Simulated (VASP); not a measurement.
Calculation: PBEsol GGA, VASP's PBE PAW potentials (set 64) (plane waves; VASP).

VASP ran on this input.

File KPOINTS:
```
kpoints
0
G
 8 8 8
0 0 0
```

File POSCAR:
```
GaSb
1
    0.0000000000     3.0747050000     3.0747050000
    3.0747050000     0.0000000000     3.0747050000
    3.0747050000     3.0747050000     0.0000000000
Ga Sb
1 1
Direct
  0.0000000000   0.0000000000   0.0000000000
  0.2500000000   0.2500000000   0.2500000000
```

### INCAR
```
ALGO = Normal
EDIFF = 1E-6
ENCUT = 300
GGA = PS
ISIF = 2
ISMEAR = -1
LASPH = T
LCHARG = F
LMAXMIX = 4
LREAL = F
LWAVE = F
NELM = 100
PREC = Accurate
SIGMA = 0.05
SYSTEM = GaSb
```

POTCAR, in this order: Ga_d Sb (PBE.64 set). Program: vasp_std.

Output of the run:

File OUTCAR:
```
 ion  position               nearest neighbor table
   1  0.000  0.000  0.000-   2 2.66   2 2.66   2 2.66   2 2.66
   2  0.250  0.250  0.250-   1 2.66   1 2.66   1 2.66   1 2.66
  LATTYP: Found a face centered cubic cell.
 ALAT       =     6.1494100000
 Subroutine PRICEL returns:
 Original cell was already a primitive cell.
 Subroutine GETGRP returns: Found 24 space group operations
The static configuration has the point symmetry T_d .
The dynamic configuration has the point symmetry T_d .
 Subroutine INISYM returns: Found 24 space group operations
 Subroutine IBZKPT returns following result:
 Found     29 irreducible k-points:

 Following reciprocal coordinates:
            Coordinates               Weight
  0.000000  0.000000  0.000000      1.000000
  0.125000  0.000000  0.000000      8.000000
  0.250000  0.000000  0.000000      8.000000
  0.375000  0.000000  0.000000      8.000000
  0.500000  0.000000  0.000000      4.000000
  0.125000  0.125000  0.000000      6.000000
  0.250000  0.125000  0.000000     24.000000
  0.375000  0.125000  0.000000     24.000000
  0.500000  0.125000  0.000000     24.000000
 -0.375000  0.125000  0.000000     24.000000
 -0.250000  0.125000  0.000000     24.000000
 -0.125000  0.125000  0.000000     12.000000
  0.250000  0.250000  0.000000      6.000000
  0.375000  0.250000  0.000000     24.000000
  0.500000  0.250000  0.000000     24.000000
 -0.375000  0.250000  0.000000     24.000000
 -0.250000  0.250000  0.000000     12.000000
  0.375000  0.375000  0.000000      6.000000
  0.500000  0.375000  0.000000     24.000000
 -0.375000  0.375000  0.000000     12.000000
  0.500000  0.500000  0.000000      3.000000
  0.375000  0.250000  0.125000     24.000000
  0.500000  0.250000  0.125000     48.000000
 -0.375000  0.250000  0.125000     24.000000
...
```

### OSZICAR
```
       N       E                     dE             d eps       ncg     rms          rms(c)
DAV:   1     0.631052648320E+02    0.63105E+02   -0.67689E+03   759   0.128E+03
DAV:   2    -0.379494043614E+01   -0.66900E+02   -0.64457E+02   849   0.247E+02
DAV:   3    -0.817345413103E+01   -0.43785E+01   -0.43478E+01   949   0.620E+01
DAV:   4    -0.823958266953E+01   -0.66129E-01   -0.66117E-01   896   0.861E+00
DAV:   5    -0.824130595457E+01   -0.17233E-02   -0.17233E-02  1000   0.115E+00    0.307E+00
DAV:   6    -0.817058712222E+01    0.70719E-01   -0.93786E-02  1010   0.572E+00    0.182E+00
DAV:   7    -0.814551472278E+01    0.25072E-01   -0.48638E-02   929   0.216E+00    0.358E-01
DAV:   8    -0.814551771720E+01   -0.29944E-05   -0.50300E-03   975   0.101E+00    0.902E-02
DAV:   9    -0.814579719989E+01   -0.27948E-03   -0.47048E-04   834   0.186E-01    0.337E-02
DAV:  10    -0.814579844376E+01   -0.12439E-05   -0.20731E-05   917   0.381E-02    0.827E-03
DAV:  11    -0.814580962594E+01   -0.11182E-04   -0.13890E-05   842   0.286E-02    0.328E-03
DAV:  12    -0.814580991619E+01   -0.29026E-06   -0.50682E-07   597   0.677E-03
   1 F= -.81458099E+01 E0= -.81455558E+01  d E =-.508239E-03
```

### OUTCAR
```
------------------------ aborting loop because EDIFF is reached ----------------------------------------
  FORCE on cell =-STRESS in cart. coord.  units (eV):
  Direction    XX          YY          ZZ          XY          YZ          ZX
  --------------------------------------------------------------------------------------
  Total       -0.3181553     -0.3181553     -0.3181553      0.0000000      0.0000000     -0.0000000
  in kB       -8.7681796     -8.7681796     -8.7681796      0.0000000      0.0000000     -0.0000000
  external PRESSURE =      -8.7681796 kB  Pullay stress =       0.0000000 kB
  volume of cell :       58.14
      direct lattice vectors                 reciprocal lattice vectors
     0.000000000  3.074705000  3.074705000    -0.162617227  0.162617227  0.162617227
     3.074705000  0.000000000  3.074705000     0.162617227 -0.162617227  0.162617227
     3.074705000  3.074705000  0.000000000     0.162617227  0.162617227 -0.162617227
  FREE ENERGIE OF THE ION-ELECTRON SYSTEM (eV)
  ---------------------------------------------------
  free  energy   TOTEN  =        -8.1458099162 eV

  energy  without entropy=       -8.1453016773  energy(sigma->0) =       -8.14555580
```
(Selected blocks of OUTCAR.)

**OUTCAR**
```
 val. band max:        4.5768507823   @ k =   0.0000   0.0000   0.0000

 cond. band min:       4.8914758633   @ k =   0.5000   0.0000   0.0000


 Fermi energy:         4.6178569047

 k-point     1 :       0.0000    0.0000    0.0000
  band No.  band energies     occupation
      1     -10.3761      2.00000
      2     -10.3761      2.00000
      3     -10.3761      2.00000
      4     -10.3281      2.00000
      5     -10.3281      2.00000
      6      -6.8214      2.00000
      7       4.4581      1.92138
      8       4.5768      1.38856
      9       4.5769      1.38852
     10       4.5769      1.38852
     11       7.3372      0.00000
     12       7.3372      0.00000
     13       7.3372      0.00000

 k-point     2 :       0.1250    0.0000    0.0000
  band No.  band energies     occupation
      1     -10.3801      2.00000
      2     -10.3744      2.00000
      3     -10.3744      2.00000
      4     -10.3282      2.00000
      5     -10.3282      2.00000
      6      -6.6640      2.00000
      7       2.5343      2.00000
      8       4.3286      1.99388
      9       4.3286      1.99388
     10       5.5186      0.00000
     11       7.6774      0.00000
     12       7.6774      0.00000
     13       7.9313      0.00000

 k-point     3 :       0.2500    0.0000    0.0000
  band No.  band energies     occupation
      1     -10.3896      2.00000
      2     -10.3705      2.00000
      3     -10.3705      2.00000
      4     -10.3284      2.00000
      5     -10.3284      2.00000
      6      -6.2162      2.00000
      7       0.5524      2.00000
      8       3.8879      2.00000
      9       3.8880      2.00000
     10       5.2976      0.00000
     11       8.1860      0.00000
     12       8.1860      0.00000
     13       9.6466      0.00000

 k-point     4 :       0.3750    0.0000    0.0000
  band No.  band energies     occupation
      1     -10.3990      2.00000
      2     -10.3670      2.00000
      3     -10.3670      2.00000
...
```

At this cut-off the stress carries a Pulay error, which pulls relaxed volumes low. Unless said otherwise, spin-orbit coupling is left out, though it shifts the bands of the heavy elements here.

The structure is a typed GaSb crystal (F-43m). The cell was not relaxed at this level. The band edges that VASP prints don't bound a real gap: bands 8 to 10 meet at Γ and are partly filled, so this run gives GaSb no gap, though the real crystal is a semiconductor.
